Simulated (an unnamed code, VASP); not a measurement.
# GeF2: VASP beside the unnamed code, part 2 of 3

One calculation is typed for both programs; each brings its own data sets. How far apart do they land? The cell is taken from a series of runs on this material, whose earlier steps may have relaxed, scaled, displaced or heated it; both programs get it as it stands.

VASP 6.6.1 and the unnamed code.

So far: The structure; the unnamed code: zone-centre phonons, PBE, pair 1.

## 3. VASP: zone-centre phonons, PBE, pair 1

Level of this step: PBE; plane waves and PAW (Ge_d, F) (VASP).

The same cell, functional and mesh now go to VASP, with its own data sets.

Lines of VASP's logs that name or quote its potential files are left out.

Input file INCAR:

```
SYSTEM = GeF2
PREC = Accurate
ENCUT = 600
EDIFF = 1E-08
NELM = 120
ISMEAR = 0
SIGMA = 0.01
LREAL = .FALSE.
ALGO = Normal
GGA = PE
NBANDS = 20
LORBIT = 11
LWAVE = .FALSE.
LCHARG = .FALSE.
ISIF = 2
IBRION = 8
LASPH = .TRUE.
GGA_COMPAT = .FALSE.
EFERMI = MIDGAP
NELMDL = -8
KPAR = 2
```

Input file POSCAR:

```
GeF2
1.0
    3.7728403662      0.0000000000      0.0000000000
   -1.8864201831      3.1117862873      0.0000000000
    0.0000000000      0.0000000000     27.6000000000
Ge F
1 2
Direct
    0.0000000000      0.0000000000      0.3623188406
    0.3332570176      0.6665140352      0.3955152491
    0.6667429824      0.3334859648      0.3291224321
```

Input file KPOINTS:

```
Automatic mesh
0
Gamma
9 9 1
0 0 0
```

PAW data sets: Ge_d and F (PBE family, release 64).

Launch:

```
$ mpirun -np 2 vasp_std
```

Numbers of over 12 decimals in the logs are rounded to 6 here.

The program printed:

```text
[banner, memory and clock lines left out]
running    2 mpi-ranks, on    1 nodes
 distrk:  each k-point on    1 cores,    2 groups
 distr:  one band on    1 cores,    1 groups

 POSCAR found type information on POSCAR GeF
 POSCAR found :  2 types and       3 ions
 LDA part: xc-table for (Slater+PW92), standard interpolation
 POSCAR, INCAR and KPOINTS ok, starting setup
 FFT: planning ... GRIDC
 FFT: planning ... GRID_SOFT
 FFT: planning ... GRID
 WAVECAR not read
 entering main loop
       N       E                     dE             d eps       ncg     rms          rms(c)
DAV:   1     0.282688424683E+03    0.28269E+03   -0.12855E+04  1100   0.141E+03
DAV:   2     0.381443478334E+02   -0.24454E+03   -0.23431E+03  1328   0.306E+02
DAV:   3    -0.140113021384E+02   -0.52156E+02   -0.50482E+02  1376   0.157E+02
DAV:   4    -0.155680800266E+02   -0.15568E+01   -0.15514E+01  1312   0.343E+01
DAV:   5    -0.155946466277E+02   -0.26567E-01   -0.26564E-01  1248   0.444E+00
DAV:   6    -0.155951561261E+02   -0.50950E-03   -0.50949E-03  1480   0.563E-01
DAV:   7    -0.155951618614E+02   -0.57353E-05   -0.57352E-05  1332   0.546E-02
DAV:   8    -0.155951622126E+02   -0.35125E-06   -0.35134E-06  1512   0.120E-02    0.782E+00
DAV:   9    -0.137456011696E+02    0.18496E+01   -0.10158E+01  1380   0.328E+01    0.289E+00
DAV:  10    -0.137197239898E+02    0.25877E-01   -0.43028E-01  1056   0.430E+00    0.168E+00
DAV:  11    -0.136987373014E+02    0.20987E-01   -0.10972E-01  1108   0.337E+00    0.303E-01
DAV:  12    -0.136986229641E+02    0.11434E-03   -0.16752E-02  1344   0.122E+00    0.110E-01
DAV:  13    -0.136995403027E+02   -0.91734E-03   -0.16933E-03  1100   0.472E-01    0.333E-02
DAV:  14    -0.136995724671E+02   -0.32164E-04   -0.17180E-04  1400   0.149E-01    0.116E-02
[...]
DAV:  20    -0.136999159472E+02   -0.12692E-04   -0.30925E-07  1220   0.262E-03    0.323E-04
DAV:  21    -0.136999214987E+02   -0.55515E-05   -0.11237E-07  1020   0.191E-03    0.147E-04
DAV:  22    -0.136999232920E+02   -0.17933E-05   -0.22650E-08  1084   0.876E-04    0.115E-04
DAV:  23    -0.136999242487E+02   -0.95662E-06   -0.86441E-09  1084   0.478E-04    0.426E-05
DAV:  24    -0.136999246878E+02   -0.43918E-06   -0.50385E-09  1048   0.654E-04    0.306E-05
DAV:  25    -0.136999247709E+02   -0.83071E-07   -0.68967E-10  1028   0.405E-04    0.914E-06
DAV:  26    -0.136999247811E+02   -0.10162E-07    0.87727E-11   916   0.991E-05    0.810E-06
DAV:  27    -0.136999247899E+02   -0.88098E-08    0.16224E-10   796   0.964E-05
   1 F= -.13699925E+02 E0= -.13699925E+02  d E =0.000000E+00
 Linear response reoptimize wavefunctions to high precision
DAV:   1    -0.136999247952E+02   -0.53337E-08    0.16123E-10   932   0.403E-05
DAV:   2    -0.136999247952E+02   -0.25466E-10    0.18266E-10   784   0.169E-05
 Linear response DOF=           6
 Linear response progress:
  Degree of freedom:   1/  6
       N       E                     dE             d eps       ncg     rms          rms(c)
RMM:   1    -0.186716374961E+00   -0.18672E+00    0.24472E+00  1224   0.327E+01
RMM:   2    -0.191516241255E+00   -0.47999E-02   -0.10239E-02  1831   0.751E-01    0.808E-02
RMM:   3    -0.191045112773E+00    0.47113E-03   -0.98017E-04  1903   0.243E-01    0.435E-02
RMM:   4    -0.190452667043E+00    0.59245E-03   -0.21748E-04  2001   0.132E-01    0.839E-03
RMM:   5    -0.190426480790E+00    0.26186E-04   -0.41939E-05  2136   0.531E-02    0.334E-03
RMM:   6    -0.190412629793E+00    0.13851E-04   -0.10782E-05  2109   0.263E-02    0.708E-04
RMM:   7    -0.190414658178E+00   -0.20284E-05   -0.49224E-06  2157   0.139E-02    0.396E-04
RMM:   8    -0.190415958238E+00   -0.13001E-05   -0.34351E-06  2158   0.772E-03    0.312E-04
RMM:   9    -0.190424374394E+00   -0.84162E-05   -0.11318E-06  2142   0.458E-03    0.249E-04
RMM:  10    -0.190421125987E+00    0.32484E-05   -0.10831E-06  2156   0.293E-03    0.965E-05
RMM:  11    -0.190421387310E+00   -0.26132E-06   -0.15018E-06  2220   0.189E-03    0.116E-04
RMM:  12    -0.190421115174E+00    0.27214E-06   -0.15655E-06  2197   0.129E-03    0.168E-04
RMM:  13    -0.190422669664E+00   -0.15545E-05   -0.11452E-06  2202   0.925E-04    0.541E-05
RMM:  14    -0.190424521868E+00   -0.18522E-05   -0.78630E-07  2196   0.691E-04    0.931E-05
RMM:  15    -0.190424454775E+00    0.67093E-07   -0.73117E-07  2270   0.441E-04    0.774E-05
RMM:  16    -0.190423753280E+00    0.70149E-06   -0.50837E-07  2177   0.359E-04    0.115E-05
RMM:  17    -0.190423716532E+00    0.36749E-07   -0.40832E-07  2260   0.242E-04    0.296E-06
[...]
RMM:   5    -0.190037851230E+00    0.89085E-04   -0.55052E-05  2183   0.600E-02    0.622E-03
RMM:   6    -0.190019630977E+00    0.18220E-04   -0.13636E-05  2162   0.288E-02    0.113E-03
RMM:   7    -0.190015371075E+00    0.42599E-05   -0.78354E-06  2196   0.153E-02    0.619E-04
RMM:   8    -0.190016184891E+00   -0.81382E-06    0.27364E-06  2175   0.877E-03    0.336E-04
RMM:   9    -0.190019599110E+00   -0.34142E-05    0.10085E-05  2162   0.513E-03    0.186E-04
RMM:  10    -0.190024907348E+00   -0.53082E-05   -0.13007E-05  2190   0.327E-03    0.385E-05
RMM:  11    -0.190025007784E+00   -0.10044E-06   -0.62505E-06  2206   0.212E-03    0.336E-05
RMM:  12    -0.190024744164E+00    0.26362E-06   -0.10638E-06  2256   0.141E-03    0.137E-05
[...]
RMM:   8    -0.213932223696E+00   -0.24153E-04   -0.43702E-06  2105   0.820E-03    0.134E-03
RMM:   9    -0.213947587999E+00   -0.15364E-04   -0.37036E-06  2065   0.620E-03    0.754E-04
RMM:  10    -0.213949432567E+00   -0.18446E-05   -0.14420E-06  2168   0.347E-03    0.454E-04
RMM:  11    -0.213947720837E+00    0.17117E-05   -0.33493E-07  2095   0.161E-03    0.168E-04
RMM:  12    -0.213947238656E+00    0.48218E-06   -0.26084E-07  2116   0.949E-04    0.116E-04
RMM:  13    -0.213947534280E+00   -0.29562E-06    0.15985E-08  2150   0.698E-04    0.582E-05
RMM:  14    -0.213947958332E+00   -0.42405E-06    0.20740E-07  2154   0.319E-04    0.289E-05
RMM:  15    -0.213947984959E+00   -0.26627E-07   -0.70425E-08  2162   0.141E-04    0.177E-05
RMM:  16    -0.213947876057E+00    0.10890E-06    0.82580E-08  2118   0.121E-04    0.591E-06
RMM:  17    -0.213947867989E+00    0.80678E-08    0.21883E-08  2134   0.645E-05    0.388E-06
 first order change of Fermi-energy  -0.73995E-03
 force on displaced ion       1 direction 3 :  -0.000  -0.517  -6.027
 Linear response progress:
  Degree of freedom:   4/  6
       N       E                     dE             d eps       ncg     rms          rms(c)
RMM:   1    -0.535338118676E+00   -0.53534E+00    0.68860E-01  3519   0.442E+00
RMM:   2    -0.530611151418E+00    0.47270E-02   -0.10215E-02  2883   0.762E-01    0.888E-02
RMM:   3    -0.531757019440E+00   -0.11459E-02   -0.61844E-04  2871   0.210E-01    0.484E-02
RMM:   4    -0.533000300598E+00   -0.12433E-02   -0.20799E-04  2791   0.117E-01    0.101E-02
RMM:   5    -0.533168456857E+00   -0.16816E-03   -0.27778E-05  3151   0.422E-02    0.438E-03
RMM:   6    -0.533067925060E+00    0.10053E-03   -0.45466E-06  3083   0.176E-02    0.971E-04
RMM:   7    -0.533086559300E+00   -0.18634E-04   -0.79184E-07  3091   0.723E-03    0.379E-04
RMM:   8    -0.533090445341E+00   -0.38860E-05   -0.27136E-07  3238   0.368E-03    0.746E-05
RMM:   9    -0.533091177342E+00   -0.73200E-06   -0.29597E-08  3179   0.155E-03    0.396E-05
RMM:  10    -0.533091222789E+00   -0.45447E-07   -0.11250E-08  3343   0.600E-04    0.183E-05
RMM:  11    -0.533091299599E+00   -0.76810E-07    0.56016E-09  3194   0.241E-04    0.110E-05
RMM:  12    -0.533091262736E+00    0.36863E-07    0.38167E-11  3348   0.113E-04    0.565E-06
RMM:  13    -0.533091247360E+00    0.15376E-07    0.25301E-10  3174   0.588E-05    0.216E-06
RMM:  14    -0.533091223787E+00    0.23573E-07   -0.86180E-09  2999   0.326E-05    0.148E-06
RMM:  15    -0.533091233332E+00   -0.95447E-08   -0.41967E-09  2720   0.166E-05    0.538E-07
 first order change of Fermi-energy  -0.77521E-04
 force on displaced ion       2 direction 1 :  -0.745   0.004  -0.003
 Linear response progress:
  Degree of freedom:   5/  6
       N       E                     dE             d eps       ncg     rms          rms(c)
RMM:   1    -0.535276484250E+00   -0.53528E+00    0.69619E-01  2156   0.446E+00
RMM:   2    -0.530049006732E+00    0.52275E-02   -0.11728E-02  1774   0.789E-01    0.912E-02
RMM:   3    -0.531205462063E+00   -0.11565E-02   -0.62134E-04  1744   0.184E-01    0.501E-02
RMM:   4    -0.532445782059E+00   -0.12403E-02   -0.18681E-04  1840   0.102E-01    0.115E-02
RMM:   5    -0.532600837647E+00   -0.15506E-03   -0.20448E-05  1993   0.328E-02    0.584E-03
RMM:   6    -0.532573521339E+00    0.27316E-04   -0.21325E-06  1926   0.129E-02    0.136E-03
RMM:   7    -0.532556640007E+00    0.16881E-04   -0.45336E-07  2001   0.558E-03    0.466E-04
RMM:   8    -0.532560847332E+00   -0.42073E-05   -0.13399E-07  1977   0.257E-03    0.175E-04
RMM:   9    -0.532563621291E+00   -0.27740E-05   -0.48902E-08  2015   0.132E-03    0.628E-05
RMM:  10    -0.532562534322E+00    0.10870E-05   -0.10777E-08  1895   0.636E-04    0.296E-05
RMM:  11    -0.532562895161E+00   -0.36084E-06   -0.12095E-08  1993   0.363E-04    0.177E-05
RMM:  12    -0.532562910925E+00   -0.15764E-07   -0.43926E-09  2081   0.210E-04    0.976E-06
RMM:  13    -0.532562804411E+00    0.10651E-06    0.29986E-08  1995   0.118E-04    0.523E-06
RMM:  14    -0.532562863387E+00   -0.58976E-07    0.80597E-09  2079   0.750E-05    0.320E-06
RMM:  15    -0.532562822222E+00    0.41164E-07    0.19696E-08  2044   0.471E-05    0.148E-06
RMM:  16    -0.532562833370E+00   -0.11147E-07   -0.67591E-09  2065   0.326E-05    0.745E-07
RMM:  17    -0.532562832171E+00    0.11985E-08    0.12889E-08  2074   0.164E-05    0.426E-07
 first order change of Fermi-energy  -0.18108E+00
 force on displaced ion       2 direction 2 :   0.000  -1.073  -0.249
 Linear response progress:
  Degree of freedom:   6/  6
       N       E                     dE             d eps       ncg     rms          rms(c)
RMM:   1    -0.565242226274E+00   -0.56524E+00    0.57817E-01  2102   0.426E+00
RMM:   2    -0.558985590667E+00    0.62566E-02   -0.11275E-02  1889   0.732E-01    0.783E-02
RMM:   3    -0.559971192271E+00   -0.98560E-03   -0.51830E-04  1849   0.146E-01    0.476E-02
RMM:   4    -0.560677148214E+00   -0.70596E-03   -0.16895E-04  1910   0.830E-02    0.187E-02
RMM:   5    -0.561047073015E+00   -0.36992E-03   -0.43150E-05  1893   0.412E-02    0.750E-03
RMM:   6    -0.561001375828E+00    0.45697E-04   -0.60783E-06  1843   0.196E-02    0.295E-03
RMM:   7    -0.560944373657E+00    0.57002E-04   -0.29571E-06  2044   0.111E-02    0.163E-03
RMM:   8    -0.560916321113E+00    0.28053E-04   -0.14080E-06  1878   0.601E-03    0.921E-04
RMM:   9    -0.560916598031E+00   -0.27692E-06   -0.70506E-07  1957   0.349E-03    0.585E-04
RMM:  10    -0.560910605238E+00    0.59928E-05   -0.63683E-07  1958   0.296E-03    0.362E-04
RMM:  11    -0.560906797934E+00    0.38073E-05   -0.17552E-07  2041   0.143E-03    0.203E-04
RMM:  12    -0.560902537937E+00    0.42600E-05   -0.14901E-07  2192   0.121E-03    0.143E-04
RMM:  13    -0.560902394151E+00    0.14379E-06    0.38643E-08  1946   0.667E-04    0.517E-05
RMM:  14    -0.560902837225E+00   -0.44307E-06    0.25867E-08  2101   0.312E-04    0.392E-05
RMM:  15    -0.560901814647E+00    0.10226E-05    0.13967E-07  2072   0.240E-04    0.237E-05
RMM:  16    -0.560902024160E+00   -0.20951E-06   -0.35958E-08  2119   0.860E-05    0.117E-05
RMM:  17    -0.560902036793E+00   -0.12633E-07    0.39406E-08  2076   0.110E-04    0.522E-06
RMM:  18    -0.560901987840E+00    0.48953E-07    0.54884E-08  1979   0.418E-05    0.303E-06
RMM:  19    -0.560901979276E+00    0.85646E-08    0.45082E-09  2071   0.470E-05    0.178E-06
 first order change of Fermi-energy  -0.19032E+01
 force on displaced ion       2 direction 3 :   0.000  -0.240  -3.545
 Linear response finished
```

From OUTCAR (step 3):

```text
ion  position               nearest neighbor table
   1  0.000  0.000  0.362-   3 2.27   2 2.27   3 2.34   3 2.34   2 2.34   2 2.34
   2  0.333  0.667  0.396-   1 2.27   1 2.34   1 2.34
   3  0.667  0.333  0.329-   1 2.27   1 2.34   1 2.34

  LATTYP: Found a base centered orthorhombic cell.
 ALAT       =     3.7728403662
 B/A-ratio  =     1.6495721977
 C/A-ratio  =     7.3154433586

 Subroutine GETGRP returns: Found  4 space group operations
 (whereof  2 operations were pure point group operations)

The static configuration has the point symmetry C_1h.
 The point group associated with its full space group is C_2h.

 Found     25 irreducible k-points:

   k-points           NKPTS =     25   k-points in BZ     NKDIM =     25   number of bands    NBANDS=     20

   dimension x,y,z NGX =    30 NGY =   30 NGZ =  224
   dimension x,y,z NGXF=    60 NGYF=   60 NGZF=  448

   ENCUT  =  600.0 eV  44.10 Ry    6.64 a.u.   7.54  7.27 55.12*2*pi/ulx,y,z

   NELECT =      28.0000    total number of electrons

 k-points in reciprocal lattice and weights: Automatic mesh
   0.00000000  0.00000000  0.00000000       0.012
   0.11111111  0.00000000  0.00000000       0.049
   0.22222222 -0.00000000  0.00000000       0.049
   0.33333333  0.00000000  0.00000000       0.049
   0.44444444 -0.00000000  0.00000000       0.049
   0.00000000  0.11111111  0.00000000       0.025
   0.11111111  0.11111111  0.00000000       0.049
   0.22222222  0.11111111  0.00000000       0.049
   0.33333333  0.11111111  0.00000000       0.049
[...]
0.00000000  0.44444444  0.00000000       0.025
   0.11111111  0.44444444  0.00000000       0.025

 average (electrostatic) potential at core
       1 -84.2484       2 -83.7893       3 -83.7893

  Total       -1.2862217     -0.5485558     -0.0923423      0.0000000      0.0087294      0.0000000
  in kB       -6.3597367     -2.7123401     -0.4565875      0.0000000      0.0431629      0.0000000
  external PRESSURE =      -3.1762214 kB  Pullay stress =       0.0000000 kB

  energy-cutoff  :      600.00
  volume of cell :      324.03
      direct lattice vectors                 reciprocal lattice vectors
     3.772840366  0.000000000  0.000000000     0.265052296  0.160679415  0.000000000
    -1.886420183  3.111786287  0.000000000     0.000000000  0.321358830  0.000000000
     0.000000000  0.000000000 27.600000000     0.000000000  0.000000000  0.036231884

 POSITION                                       TOTAL-FORCE (eV/Angst)
 -----------------------------------------------------------------------------------
      0.00000      0.00000     10.00000         0.000000      0.000000      0.000000
     -0.00000      2.07405     10.91622         0.000000      0.004952      0.006367
      1.88642      1.03774      9.08378        -0.000000     -0.004952     -0.006367
 -----------------------------------------------------------------------------------
    total drift:                                0.000000     -0.000004     -0.000055

 Eigenvectors and eigenvalues of the dynamical matrix
 ----------------------------------------------------

   1 f  =    7.702413 THz    48.395689 2PiTHz  256.924848 cm-1    31.854607 meV
             X         Y         Z           dx          dy          dz
      0.000000  0.000000 10.000000     0.000000   -0.034171   -0.585218
     -0.000000  2.074049 10.916221    -0.000000    0.033616    0.571879
      1.886420  1.037737  9.083779     0.000000    0.033616    0.571879

   2 f  =    7.319692 THz    45.990983 2PiTHz  244.158655 cm-1    30.271802 meV
             X         Y         Z           dx          dy          dz
      0.000000  0.000000 10.000000    -0.000000   -0.000000   -0.000000
     -0.000000  2.074049 10.916221    -0.000000    0.248708    0.661925
      1.886420  1.037737  9.083779     0.000000   -0.248708   -0.661925

   3 f  =    6.679780 THz    41.970296 2PiTHz  222.813481 cm-1    27.625338 meV
             X         Y         Z           dx          dy          dz
      0.000000  0.000000 10.000000    -0.000000   -0.000000   -0.000000
     -0.000000  2.074049 10.916221     0.000000    0.661925   -0.248708
      1.886420  1.037737  9.083779    -0.000000   -0.661925    0.248708

   4 f  =    6.148803 THz    38.634067 2PiTHz  205.101982 cm-1    25.429393 meV
             X         Y         Z           dx          dy          dz
      0.000000  0.000000 10.000000    -0.000000   -0.000000   -0.000000
     -0.000000  2.074049 10.916221     0.707107   -0.000000    0.000000
      1.886420  1.037737  9.083779    -0.707107    0.000000   -0.000000

   5 f  =    0.040968 THz     0.257406 2PiTHz    1.366529 cm-1     0.169428 meV
             X         Y         Z           dx          dy          dz
      0.000000  0.000000 10.000000     0.000000   -0.814524   -0.020069
     -0.000000  2.074049 10.916221     0.000000   -0.409833   -0.010513
      1.886420  1.037737  9.083779     0.000000   -0.409833   -0.010513

   6 f  =    0.005617 THz     0.035291 2PiTHz    0.187356 cm-1     0.023229 meV
             X         Y         Z           dx          dy          dz
      0.000000  0.000000 10.000000     0.810849   -0.000000    0.000000
     -0.000000  2.074049 10.916221     0.413838   -0.000000    0.000000
      1.886420  1.037737  9.083779     0.413838   -0.000000    0.000000

   7 f/i=    0.001109 THz     0.006968 2PiTHz    0.036992 cm-1     0.004586 meV
             X         Y         Z           dx          dy          dz
      0.000000  0.000000 10.000000    -0.000000   -0.020245    0.809894
     -0.000000  2.074049 10.916221    -0.000000   -0.010342    0.414396
      1.886420  1.037737  9.083779    -0.000000   -0.010342    0.414396

   8 f/i=    5.253842 THz    33.010860 2PiTHz  175.249291 cm-1    21.728133 meV
             X         Y         Z           dx          dy          dz
      0.000000  0.000000 10.000000     0.000000   -0.578768    0.034466
     -0.000000  2.074049 10.916221    -0.000000    0.575152   -0.033464
      1.886420  1.037737  9.083779    -0.000000    0.575152   -0.033464

   9 f/i=    5.326177 THz    33.465358 2PiTHz  177.662148 cm-1    22.027289 meV
             X         Y         Z           dx          dy          dz
      0.000000  0.000000 10.000000     0.585256    0.000000    0.000000
     -0.000000  2.074049 10.916221    -0.573357   -0.000000    0.000000
      1.886420  1.037737  9.083779    -0.573357   -0.000000    0.000000

 ELASTIC MODULI CONTR FROM IONIC RELAXATION (kBar)
 Direction    XX          YY          ZZ          XY          YZ          ZX
 --------------------------------------------------------------------------------
 XX         -60.0266    -65.7658    -45.8942      0.0000     -6.1586      0.0000
 YY         -65.7658    -72.6352    -49.8113      0.0000    -10.3565      0.0000
 ZZ         -45.8942    -49.8113    -35.4702      0.0000     -1.7863      0.0000
 XY           0.0000      0.0000      0.0000     -1.4986     -0.0000     -6.9869
 YZ          -6.1586    -10.3565     -1.7863     -0.0000    -23.0325     -0.0000
 ZX           0.0000      0.0000      0.0000     -6.9869     -0.0000    -32.5756
 --------------------------------------------------------------------------------
```

## 4. Side by side

Known differences besides the potentials themselves: fixed occupations in the unnamed code, narrow Gaussian smearing in VASP; the unnamed code cuts the interaction across the vacuum, VASP repeats the sheet without a dipole correction; the cutoff is 420 eV in the unnamed code and 600 eV in VASP. Total energies have different zeros and are not compared.

The two programs side by side:

| quantity | unnamed code | VASP | difference |
| --- | --- | --- | --- |
| optical mode 1 (imaginary, printed as negative) (cm⁻¹) | -182.7 | -177.7 | -5.0 |
| optical mode 2 (imaginary, printed as negative) (cm⁻¹) | -181.0 | -175.2 | -5.8 |
| optical mode 3 (cm⁻¹) | 202.2 | 205.1 | -1.41 % |
| optical mode 4 (cm⁻¹) | 222.3 | 222.8 | -0.22 % |
| optical mode 5 (cm⁻¹) | 244.8 | 244.2 | +0.27 % |
| optical mode 6 (cm⁻¹) | 261.6 | 256.9 | +1.82 % |

Modes are paired by rising frequency, not by their patterns, so a pair may set unlike modes beside each other; they are those without the splitting of longitudinal modes. Where the cell holds vacuum, a pressure given here is an average over it and none of the material.

[end of part 2 of 3]

[Lines on the potential files, build, host, timing and source positions are cut from VASP's logs without a mark.]

[Logs are printed without paths, hosts, clocks, repeated set-up lines and the standing remarks that a program may print on its own settings, such as how far it seeks lower states.]

[Hosts, paths, dates, database ids (printed as entryN), source tags and the programs' standing remarks are cut or masked in the printed files.]

[VASP runs that did not converge can be left out without a line of their own.]
